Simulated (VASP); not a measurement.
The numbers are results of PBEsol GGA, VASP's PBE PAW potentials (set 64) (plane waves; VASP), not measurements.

The input files of a VASP run:

**POSCAR**
```
Ca(MgBi)2
1
    4.7383114627     0.0000000000     0.0000000000
   -2.3691557313     4.1034979096    -0.0000000000
    0.0000000000    -0.0000000000     7.5823588492
Ca Mg Bi
1 2 2
Direct
  0.0000000000   0.0000000000   0.0000000000
  0.6666670000   0.3333330000   0.3708175911
  0.3333330000   0.6666670000   0.6291824089
  0.3333330000   0.6666670000   0.2373830590
  0.6666670000   0.3333330000   0.7626169410
```

### INCAR
```
# general
SYSTEM  = Ca(MgBi)2
PREC    = Accurate
ENCUT   = 400
LREAL   = .False.
LASPH   = .True.
NBANDS  = 78

# electronic loop
EDIFF   = 1E-7
NELM    = 100
ALGO    = Normal
LMAXMIX = 4

# smearing
ISMEAR  = 0
SIGMA   = 0.01

# functional
GGA     = PS

# output
LWAVE   = .False.
LCHARG  = .False.
NEDOS   = 1001

# other
LOPTICS = .True.
CSHIFT  = 0.1
```

**KPOINTS**
```
Regular mesh
0
gamma
  12 12 7
```

POTCAR, in this order: Ca_sv Mg Bi_d (PBE.64 set). Program: vasp_std.

The dielectric response may not be converged in the k-mesh; for small gaps it tends to come out too large. Unless said otherwise, spin-orbit coupling is left out, though it shifts the bands of the heavy elements here.

Problem. Predict the energy per atom (σ→0), band gap (on the k-mesh).

Solution. 
The energy per atom (σ→0) is -3.413 eV/atom and the band gap (on the k-mesh) is 0.49 eV.

OSZICAR:
```
...
DAV:   8    -0.170648548319E+02    0.21097E-02   -0.18482E-02 21954   0.479E-01    0.213E-01
DAV:   9    -0.170652598367E+02   -0.40500E-03   -0.19820E-03 21968   0.114E-01    0.647E-02
DAV:  10    -0.170652687160E+02   -0.88793E-05   -0.14144E-04 22914   0.522E-02    0.157E-02
DAV:  11    -0.170652741960E+02   -0.54800E-05   -0.12983E-05 23616   0.114E-02    0.617E-03
DAV:  12    -0.170652758198E+02   -0.16237E-05   -0.27100E-06 19776   0.593E-03    0.174E-03
DAV:  13    -0.170652758226E+02   -0.28767E-08   -0.23873E-07 22440   0.171E-03
   1 F= -.17065276E+02 E0= -.17065276E+02  d E =-.148269E-30
 imaginary and real dielectric function
```

The structure comes from a computed database's Bi2CaMg2 entry (P-3m1); how it stands against other phases isn't given here. It was relaxed first.
